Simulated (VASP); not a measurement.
Consider the following.

```yaml
crystal:
  lattice:
    - [0.00000, 2.17535, 2.17535]
    - [2.16453, 0.01082, 2.16453]
    - [2.16453, 2.16453, 0.01082]
  atoms:
    - { symbol: Be, position: [0.25000, 0.25000, 0.25000] }
    - { symbol: Be, position: [0.75000, 0.75000, 0.75000] }
    - { symbol: C, position: [0.00000, 0.00000, 0.00000] }
```

Calculation: PBE GGA, VASP's PBE PAW potentials (set 64) (plane waves; VASP 6.6.1). Run with 600 eV cut-off, 8×8×8 Γ-centred mesh, Gaussian smearing of 0.050 eV, potentials Be C.

Give the stress tensor in GPa (positive for a compressed cell).

```
 0.18   0.00   0.00
 0.00   0.20  -2.07
 0.00  -2.07   0.20
```
The pressure is its mean diagonal, 0.20 GPa.

The compound is Be2C in the antifluorite structure. This cell was strained or had an atom moved on purpose.
